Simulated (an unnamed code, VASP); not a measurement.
# Al (111): VASP beside the unnamed code

Wanted: the spread between two codes on one cell, functional and k mesh. The cell is taken from a series of runs on this material, whose earlier steps may have relaxed, scaled, displaced or heated it; both programs get it as it stands.

Program: the unnamed code. Level of theory: plane waves, with VASP 6.6.1 beside it; PBEsol, RPBE and r2SCAN. Results are calculated unless marked as measured.

### 1. Set-up

The cell holds 7 atoms: 7 Al. Cell: a = 2.864 Å, b = 2.864 Å, c = 32.030 Å, α = 90.0°, β = 90.0°, γ = 60.0°. Vacuum lies along c.

### 2. VASP: single point, PBEsol

A single point takes one fixed geometry, so differences don't come from the geometry; what else differs is listed under the comparison.

Lines of VASP's logs that name or quote its potential files are left out.

INCAR

```
SYSTEM = Al
PREC = Accurate
ENCUT = 400
EDIFF = 1E-06
NELM = 120
ISMEAR = -1
SIGMA = 0.1
LREAL = .FALSE.
ALGO = Normal
GGA = PS
NBANDS = 17
LORBIT = 11
LWAVE = .FALSE.
LCHARG = .FALSE.
ISIF = 2
LDIPOL = .TRUE.
IDIPOL = 3
DIPOL = 0.5 0.5 0.5
LVHAR = .TRUE.
LASPH = .TRUE.
GGA_COMPAT = .FALSE.
NELMDL = -8
KPAR = 2
```

POSCAR

```
Al
1.0
    2.8637824638      0.0000000000      0.0000000000
    1.4318912319      2.4801083646      0.0000000000
    0.0000000000      0.0000000000     32.0296115413
Al
7
Direct
    0.0000000000      0.0000000000      0.2809899829
    0.3333333333      0.3333333333      0.3539933219
    0.6666666667      0.6666666667      0.4269966610
    0.0000000000      0.0000000000      0.5000000000
    0.3333333333      0.3333333333      0.5730033390
    0.6666666667      0.6666666667      0.6460066781
    0.0000000000      0.0000000000      0.7190100171
```

KPOINTS

```
Automatic mesh
0
Gamma
16 16 1
0 0 0
```

The projector-augmented-wave data sets are Al (PBE family, release 64).

Launch:

```sh
mpirun -np 2 vasp_std
```

Numbers of over 12 decimals in the logs are rounded to 6 here.

The log of the run:

```text
[banner, memory and clock lines left out]
running    2 mpi-ranks, on    1 nodes
 distrk:  each k-point on    1 cores,    2 groups
 distr:  one band on    1 cores,    1 groups

 POSCAR found type information on POSCAR Al
 POSCAR found :  1 types and       7 ions
|                                                                             |
|               ----> ADVICE to this user running VASP <----                  |
|                                                                             |
|     You enforced a specific xc type in the INCAR file but a different       |
|     [... a line on the potential file left out ...]
|     I HOPE YOU KNOW WHAT YOU ARE DOING!                                     |
|                                                                             |

 LDA part: xc-table for (Slater+PW92), standard interpolation
 POSCAR, INCAR and KPOINTS ok, starting setup
 FFT: planning ... GRIDC
 FFT: planning ... GRID_SOFT
 FFT: planning ... GRID
 WAVECAR not read
 entering main loop
       N       E                     dE             d eps       ncg     rms          rms(c)
DAV:   1     0.412488793868E+02    0.41249E+02   -0.58448E+03  1020   0.717E+02
DAV:   2    -0.256308644004E+02   -0.66880E+02   -0.63858E+02  1375   0.129E+02
DAV:   3    -0.285287797326E+02   -0.28979E+01   -0.28266E+01  1531   0.267E+01
DAV:   4    -0.286162155593E+02   -0.87436E-01   -0.87268E-01  1653   0.536E+00
DAV:   5    -0.286187971581E+02   -0.25816E-02   -0.25811E-02  1663   0.802E-01
DAV:   6    -0.286188927710E+02   -0.95613E-04   -0.95608E-04  1686   0.145E-01
DAV:   7    -0.286188950700E+02   -0.22991E-05   -0.22990E-05  1614   0.206E-02
DAV:   8    -0.286188951424E+02   -0.72371E-07   -0.72447E-07  1286   0.377E-03    0.387E+00
DAV:   9    -0.290972978366E+02   -0.47840E+00   -0.16803E+01  1311   0.135E+01    0.333E+00
DAV:  10    -0.279762960919E+02    0.11210E+01   -0.12637E+01  1338   0.127E+01    0.193E+00
DAV:  11    -0.278361067162E+02    0.14019E+00   -0.10672E+00  1273   0.387E+00    0.556E-01
DAV:  12    -0.278200329489E+02    0.16074E-01   -0.81768E-02  1343   0.153E+00    0.339E-01
DAV:  13    -0.278193111028E+02    0.72185E-03   -0.74972E-03  1386   0.466E-01    0.249E-01
DAV:  14    -0.278182074481E+02    0.11037E-02   -0.12384E-03  1297   0.182E-01    0.126E-01
[...]
DAV:  20    -0.278193425412E+02   -0.17039E-03   -0.14083E-05  1075   0.172E-02    0.362E-03
DAV:  21    -0.278194009108E+02   -0.58370E-04   -0.45001E-06  1009   0.724E-03    0.599E-03
DAV:  22    -0.278194063897E+02   -0.54789E-05   -0.48213E-07   844   0.271E-03    0.198E-03
DAV:  23    -0.278194147559E+02   -0.83661E-05   -0.13598E-06   787   0.294E-03    0.272E-03
DAV:  24    -0.278194219912E+02   -0.72353E-05   -0.35028E-07   758   0.158E-03    0.145E-03
DAV:  25    -0.278194280565E+02   -0.60654E-05   -0.40465E-07   733   0.211E-03    0.169E-03
DAV:  26    -0.278194303123E+02   -0.22558E-05   -0.95896E-08   749   0.116E-03    0.496E-04
DAV:  27    -0.278194311910E+02   -0.87871E-06   -0.47187E-08   690   0.858E-04
   1 F= -.27819431E+02 E0= -.27771934E+02  d E =-.949951E-01
```

From OUTCAR (step 2):

```text
ion  position               nearest neighbor table
   1  0.000  0.000  0.281-   2 2.86   2 2.86   2 2.86
   2  0.333  0.333  0.354-   1 2.86   1 2.86   1 2.86   3 2.86   3 2.86   3 2.86
   3  0.667  0.667  0.427-   4 2.86   4 2.86   4 2.86   2 2.86   2 2.86   2 2.86
   4  0.000  0.000  0.500-   3 2.86   5 2.86   3 2.86   5 2.86   5 2.86   3 2.86
   5  0.333  0.333  0.573-   4 2.86   4 2.86   4 2.86   6 2.86   6 2.86   6 2.86
   6  0.667  0.667  0.646-   7 2.86   7 2.86   7 2.86   5 2.86   5 2.86   5 2.86
   7  0.000  0.000  0.719-   6 2.86   6 2.86   6 2.86

  LATTYP: Found a hexagonal cell.
 ALAT       =     2.8637824638
 C/A-ratio  =    11.1843730960

 Subroutine GETGRP returns: Found 12 space group operations
 (whereof 12 operations were pure point group operations)

The static configuration has the point symmetry D_3d.

 Found     30 irreducible k-points:

   k-points           NKPTS =     30   k-points in BZ     NKDIM =     30   number of bands    NBANDS=     17

   dimension x,y,z NGX =    20 NGY =   20 NGZ =  210
   dimension x,y,z NGXF=    40 NGYF=   40 NGZF=  420

   ENCUT  =  400.0 eV  29.40 Ry    5.42 a.u.   4.67  4.67 52.23*2*pi/ulx,y,z

   NELECT =      21.0000    total number of electrons

 k-points in reciprocal lattice and weights: Automatic mesh
   0.00000000  0.00000000  0.00000000       0.004
   0.06250000  0.00000000  0.00000000       0.023
   0.12500000  0.00000000  0.00000000       0.023
   0.18750000 -0.00000000  0.00000000       0.023
   0.25000000  0.00000000  0.00000000       0.023
   0.31250000  0.00000000  0.00000000       0.023
   0.37500000 -0.00000000  0.00000000       0.023
   0.43750000  0.00000000  0.00000000       0.023
   0.50000000  0.00000000  0.00000000       0.012
[...]
-0.37500000  0.25000000  0.00000000       0.023
  -0.37500000  0.31250000  0.00000000       0.023

 dipolmoment           0.000000      0.000000      0.000000 electrons x Angstroem

 average (electrostatic) potential at core
       1 -78.2992       2 -78.2004       3 -78.2057       4 -78.2209       5 -78.2057
       6 -78.2004       7 -78.2992

 E-fermi :   2.0686

 k-point     1 :       0.0000    0.0000    0.0000
  band No.  band energies     occupation
    ...
      6      -4.7448      2.00000
      7      -3.2544      2.00000
      8      -1.7584      2.00000
      9       0.0502      2.00000
     10       1.8930      1.70549
     11       3.6984      0.00000
     12       5.1851      0.00000
     13       5.9157      0.00000
     14       6.6545      0.00000
     15       6.6756      0.00000
    ...

 k-point     2 :       0.0625    0.0000    0.0000
  band No.  band energies     occupation
    ...
      6      -4.6530      2.00000
      7      -3.1624      2.00000
      8      -1.6705      2.00000
      9       0.1381      2.00000
     10       1.9797      1.41763
     11       3.7838      0.00000
     12       5.2721      0.00000
     13       6.0080      0.00000
     14       6.7431      0.00000
     15       6.7667      0.00000
    ...

 k-point     3 :       0.1250    0.0000    0.0000
  band No.  band energies     occupation
    ...
      5      -5.6480      2.00000
      6      -4.3781      2.00000
      7      -2.8875      2.00000
      8      -1.4071      2.00000
      9       0.4011      2.00000
     10       2.2376      0.31175
     11       4.0353      0.00000
     12       5.5261      0.00000
     13       6.2817      0.00000
     14       6.9960      0.00000
    ...

  Total       -2.6542177     -2.6542177     -0.9272094      0.0000000     -0.0000000     -0.0000000
  in kB      -18.6932482    -18.6932482     -6.5301938      0.0000000     -0.0000000     -0.0000000
  external PRESSURE =     -14.6388968 kB  Pullay stress =       0.0000000 kB

  energy-cutoff  :      400.00
  volume of cell :      227.49
      direct lattice vectors                 reciprocal lattice vectors
     2.863782464  0.000000000  0.000000000     0.349188534 -0.201604094  0.000000000
     1.431891232  2.480108365  0.000000000     0.000000000  0.403208188  0.000000000
     0.000000000  0.000000000 32.029611541     0.000000000  0.000000000  0.031221109

 POSITION                                       TOTAL-FORCE (eV/Angst)
 -----------------------------------------------------------------------------------
      0.00000      0.00000      9.00000        -0.000000      0.000000      0.037229
      1.43189      0.82670     11.33827         0.000000      0.000000      0.063643
      2.86378      1.65341     13.67654        -0.000000     -0.000000     -0.045578
      0.00000      0.00000     16.01481         0.000000      0.000000     -0.000000
      1.43189      0.82670     18.35307         0.000000      0.000000      0.045578
      2.86378      1.65341     20.69134        -0.000000     -0.000000     -0.063643
      0.00000      0.00000     23.02961        -0.000000     -0.000000     -0.037229
 -----------------------------------------------------------------------------------
    total drift:                               -0.000000      0.000000      0.000000

  FREE ENERGIE OF THE ION-ELECTRON SYSTEM (eV)
  ---------------------------------------------------
  free  energy   TOTEN  =       -27.8194311910 eV

  energy  without entropy=      -27.7244360665  energy(sigma->0) =      -27.77193363

 vacuum level on the upper side and lower side of the slab         6.168         6.168

 total charge
# of ion       s       p       d       tot
------------------------------------------
    1        0.452   0.306   0.000   0.758
    2        0.431   0.339   0.000   0.770
    3        0.431   0.337   0.000   0.768
    4        0.431   0.336   0.000   0.767
    5        0.431   0.337   0.000   0.768
    6        0.431   0.339   0.000   0.770
    7        0.452   0.306   0.000   0.758
--------------------------------------------------
tot          3.059   2.300   0.000   5.359

[... 3 further parts left out ...]
```

### 3. The unnamed code: single point, PBEsol

The unnamed code runs on its default PAW (the set named soft_2) files.

The same cell, functional, mesh and smearing now go to the unnamed code, which takes its cutoff from its data sets.

input.yaml

```yaml
crystal:
  lattice:
    - [2.8637824638, 0.0, 0.0]
    - [1.4318912319, 2.4801083646, 0.0]
    - [0.0, 0.0, 32.0296115413]
  atoms:
    - { symbol: Al, position: [0.0, 0.0, 0.2809899829] }
    - { symbol: Al, position: [0.3333333333, 0.3333333333, 0.3539933219] }
    - { symbol: Al, position: [0.6666666667, 0.6666666667, 0.426996661] }
    - { symbol: Al, position: [0.0, 0.0, 0.5] }
    - { symbol: Al, position: [0.3333333333, 0.3333333333, 0.573003339] }
    - { symbol: Al, position: [0.6666666667, 0.6666666667, 0.6460066781] }
    - { symbol: Al, position: [0.0, 0.0, 0.7190100171] }
kpoints:
  mp_grid: { grid: [16, 16, 1] }
hamiltonian:
  xc: pbesol
scf:
  occupations: { method: fermi_dirac, width: 0.1 }
  convergence: { dr2_threshold: 1.0e-09 }
efield:
  axis: 3
  dipole_correction: true
  ramp_position: 0.97
  ramp_width: 0.06
output:
  write_potential: true
  write_density: true
  volumetric_format: npy
```

Launch:

```sh
dft run input.yaml --threads 2 --pin off --max-ram 3072MiB --backend cpu --events-out ev --progress --plain --runs-dir out
```

The log of the run:

```text
Engine: dft, aarch64-unknown-linux-gnu
Pseudopotentials: kind: paw
Pseudopotential: Al, paw, valence charge 3, recommended cutoff 420 eV (normal), Al.paw
Functional definition: PBEsol
  exchange = pbesol_x
  correlation = pbesol_c
Crystal: 7 atoms, lattice volume = 227.490 Å³
Basis set: ecut = 420 eV, 4463 PW (Γ)
Bands: 18, of which v1, the nominal top of the filled ones, is band 11 counted from 1 (10 counted from 0)
Symmetry: 6 space group operations
k-points: 30 of 256 (time reversal used)
Non-local potential: Al, projectors of the file, l = 0: 2, l = 1: 2, l = 2: 1
PAW form: soft (Blöchl's): semilocal exchange-correlation on the pseudo side does not see the compensation charge
PAW frozen core: Al, regenerated for the run's functional, and the local potential with it (the file was generated under x = pbe(κ = 0.804, μ = 0.219515), c = pbe(β = 0.066725))
PAW one-centre angular grid: Al, 110 points (default); XC on 64 Gauss nodes
Initial density: superposition of atomic densities (neutral atoms: chi_scale 0, normalization atom), corrected by the library's trained network
Initial wavefunctions: pseudopotential atomic-orbital guess
Functional: x = pbesol(κ = 0.804, μ = 0.123457), c = pbesol(β = 0.046)
SCF iter   1: F=—  HF=-3671.013599 eV  |F-HF|=—  |Δ(HF+E_count)|=         —  Δρ=1.18e-3  dr2=3.50e-2  ethr=1.77e-3  p=0.000 e·Å  D=2.54e-14 V/Å  ΔV_dip=-0.00 eV  dr2_dipole=5.26e-6  V_vac-E_F(+/−)=4.02/4.02 eV  ⟨swp⟩=9.9  Hψ=4151  notcnv=0  defer=1
efield: sawtooth ramp at fractional position 0.9700 (set: `efield.ramp_position`, or a place that a band, a saddle search or an elastic batch's reference lends), width 0.0600; the density the first Hamiltonian is built on has a dipole p = 0.000 e·Å; the dipole correction subtracts the counter field D = 2.54e-14 V/Å, which shifts the + side's vacuum level by -0.00 eV against the − side's; the planar-averaged density in the ramp window peaks in size at 8.2e-6 e/Å³
preconditioner: auto → LDOS  [metal: Δε(μ)=0.024 eV  Ē_g=6.881 eV  σ=0.100 eV  W_gap=0.06  n_scr=18 (ndim 8)  ℏωp=11.3 eV  f_vac=0.412  D(μ)=2.89/eV (n_scr^D=14)  β→1.0]
SCF iter   2: F=—  HF=-3671.013227 eV  |F-HF|=—  |Δ(HF+E_count)|=   3.71e-4  Δρ=3.09e-4  dr2=4.14e-4  ethr=1.67e-4  p=-0.000 e·Å  D=-1.74e-5 V/Å  ΔV_dip=0.00 eV  dr2_dipole=5.21e-6  V_vac-E_F(+/−)=4.09/4.09 eV  ⟨swp⟩=1.9  Hψ=892  notcnv=0  defer=12
SCF iter   3: F=—  HF=-3671.013237 eV  |F-HF|=—  |Δ(HF+E_count)|=   9.44e-6  Δρ=8.53e-5  dr2=8.43e-5  ethr=1.97e-6  p=0.000 e·Å  D=1.02e-9 V/Å  ΔV_dip=-0.00 eV  dr2_dipole=1.39e-8  V_vac-E_F(+/−)=4.10/4.10 eV  ⟨swp⟩=2.6  Hψ=1082  notcnv=0  defer=12
SCF iter   4: F=—  HF=-3671.013235 eV  |F-HF|=—  |Δ(HF+E_count)|=   1.48e-6  Δρ=2.06e-5  dr2=5.71e-6  ethr=4.02e-7  p=0.000 e·Å  D=1.68e-6 V/Å  ΔV_dip=-0.00 eV  dr2_dipole=1.22e-8  V_vac-E_F(+/−)=4.10/4.10 eV  ⟨swp⟩=1.8  Hψ=660  notcnv=0  defer=12
SCF iter   5: F=—  HF=-3671.013234 eV  |F-HF|=—  |Δ(HF+E_count)|=   1.75e-6  Δρ=3.71e-6  dr2=9.17e-8  ethr=2.72e-8  p=0.000 e·Å  D=4.91e-7 V/Å  ΔV_dip=-0.00 eV  dr2_dipole=1.03e-9  V_vac-E_F(+/−)=4.10/4.10 eV  ⟨swp⟩=2.3  Hψ=780  notcnv=0  defer=12
SCF iter   6: F=—  HF=-3671.013251 eV  |F-HF|=—  |Δ(HF+E_count)|=   1.72e-5  Δρ=9.47e-7  dr2=5.04e-9  ethr=4.37e-10  p=0.000 e·Å  D=1.31e-7 V/Å  ΔV_dip=-0.00 eV  dr2_dipole=1.04e-11  V_vac-E_F(+/−)=4.10/4.10 eV  ⟨swp⟩=2.4  Hψ=948  notcnv=0  defer=12
SCF iter   7: F=-3671.013251 eV  HF=-3671.013251 eV  |F-HF|=4.15e-10  |Δ(HF+E_count)|=   1.53e-9  Δρ=2.11e-7  dr2=6.52e-10  ethr=4.76e-12  p=0.000 e·Å  D=1.97e-8 V/Å  ΔV_dip=-0.00 eV  dr2_dipole=8.66e-13  V_vac-E_F(+/−)=4.10/4.10 eV  ⟨swp⟩=8.4  Hψ=2098  notcnv=0
SCF 1 converged in 7 iterations: F = -3671.013251 eV  dr2 = 6.52e-10
  greatest PAW one-centre occupation: 0.465 electrons in one spin orbital (limit 2), on the Al atom at site 0 (counted from 0), in its partial waves of l = 0
WARN: The output density's exchange-correlation potential varies sharply where the density is thin. Do not read a vacuum level from v_tot or v_xc, or from such a field of the output density. On a cell that repeats whose density bears no net charge and no dipole along the vacuum's axis use v_es (v_loc + v_h of the components); under efield.dipole_correction with no amplitude use v_es + v_field, which holds any externa [...]
SCF converged after 7 iterations
Free energy (F): -3671.013251 eV
Harris-Foulkes:  -3671.013251 eV  (|F-HF|=4.15e-10)
Internal energy: -3670.918133 eV  (E = F + TS)
E sigma→0 (E₀):  -3670.965692 eV
Entropy (-TS):   -0.095117 eV (-13.588 meV/atom)
Fermi energy:    2.034548 eV
Dipole field:    D = 0.000001 V/Å  (p = 0.000002 e·Å, saw-weighted, corrected)
Work function:   Φ+ = 4.0981 eV   Φ− = 4.0982 eV
Levels:          The Fermi level and band energies are counted from a zero that moves with the ramp; work functions are not
--- Per-component energies (eV) ---
  E_band       = -46.849813
  E_kinetic    = 155.464171
  E_local      = -7134.490180  (includes V_loc(G=0)·N_el)
  E_nonlocal   = 72.879787
  E_hartree    = 3542.529095
  E_xc         = -273.199921
  E_vxc        = -200.669820  (∫ρ·V_xc dr)
  E_paw        = -3182.708909  (= ΣΔE_a)
  E_vpaw       = -25.091118  (= ΣTr[D̂ρ^β])
  E_aug_tail   = -0.000018  (compensation charges beyond the density's cutoff)
  E_efield     = 0.000000  (sawtooth field / dipole correction)
  E_vefield    = 0.000000  (∫n·V_field dr)
  E_ewald      = 3148.473868
  E_core_change = 0.133973  (= ΣΔE_core)
  E_smearing   = -0.095117  (= −TS)
  E_closure    = -0.000000  (closes the sum)
  Σ components = -3671.013251   (vs F -3671.013251, Δ=0.00e0)
--- Band table (eV; the first three rows and the last of 30) ---
  k-point 0: bands = [... 7 lower, -1.7867, 0.0186, 1.8597, 3.6633, 5.1482, 5.8633, 6.5999, 6.6173, ... 3 higher]
  k-point 1: bands = [... 7 lower, -1.6989, 0.1065, 1.9463, 3.7486, 5.2351, 5.9557, 6.6885, 6.7081, ... 3 higher]
  k-point 2: bands = [... 7 lower, -1.4357, 0.3692, 2.2039, 3.9999, 5.4889, 6.2300, 6.9415, 6.9771, ... 3 higher]
  k-point 29: bands = [... 7 lower, -0.2661, 0.2107, 0.2826, 0.4653, 0.9064, 1.2409, 1.6818, 2.5227, ... 3 higher]
```

Wall time 7.6 s (2 threads of Arm Neoverse V2, shared host).

### 4. Differences

Known differences besides the potentials themselves: the cutoff is 420 eV in the unnamed code and 400 eV in VASP; the unnamed code makes its cores anew for this functional, VASP keeps those of its PBE data sets. Total energies have different zeros and are not compared.

The two programs side by side:

```csv
quantity,unnamed code,VASP,difference
"work function, lower of the two faces (eV)",4.10,4.10,0.00
"work function, higher of the two faces (eV)",4.10,4.10,0.00
```

Where the cell holds vacuum, a pressure given here is an average over it and none of the material.

### 5. The unnamed code: single point, RPBE

With cell and atoms fixed, the geometry can't cause a difference; cores, projectors, grids and the points listed under the comparison can.

The cell is taken from a series of runs on this material, whose earlier steps may have relaxed, scaled, displaced or heated it; both programs get it as it stands.

input.yaml, as its differences from that of step 3:

```diff
@@ -16,3 +16,3 @@
 hamiltonian:
-  xc: pbesol
+  xc: rpbe
 scf:
```

The log of the run:

```text
[...]
Crystal: 7 atoms, lattice volume = 227.490 Å³
Basis set: ecut = 420 eV, 4463 PW (Γ)
Bands: 18, of which v1, the nominal top of the filled ones, is band 11 counted from 1 (10 counted from 0)
Symmetry: 6 space group operations
k-points: 30 of 256 (time reversal used)
[...]
k-point 0: bands = [... 7 lower, -1.6649, 0.1608, 2.0151, 3.8106, 5.1904, 5.8120, 6.6174, 6.6210, ... 3 higher]
  k-point 1: bands = [... 7 lower, -1.5770, 0.2487, 2.1016, 3.8960, 5.2786, 5.9043, 6.7046, 6.7128, ... 3 higher]
  k-point 2: bands = [... 7 lower, -1.3133, 0.5115, 2.3590, 4.1474, 5.5373, 6.1782, 6.9520, 6.9860, ... 3 higher]
  k-point 29: bands = [... 7 lower, -0.1228, 0.3461, 0.4278, 0.5970, 1.0411, 1.3853, 1.8127, 2.7015, ... 3 higher]
[key lines of the parts left out:]
SCF converged after 7 iterations
Free energy (F): -3782.492557 eV
Fermi energy:    2.179984 eV
Dipole field:    D = -0.000001 V/Å  (p = -0.000002 e·Å, saw-weighted, corrected)
Work function:   Φ+ = 3.9646 eV   Φ− = 3.9646 eV
```

The job ended after 7.6 s (2 threads of Arm Neoverse V2, shared host).

(Continued in part 2 of 2.)

[Lines on the potential files, build, host, timing and source positions are cut from VASP's logs without a mark.]

[Logs are printed without paths, hosts, clocks, repeated set-up lines and the standing remarks that a program may print on its own settings, such as how far it seeks lower states.]

[Hosts, paths, dates, database ids (printed as entryN), source tags and the programs' standing remarks are cut or masked in the printed files.]

[VASP runs that did not converge can be left out without a line of their own.]
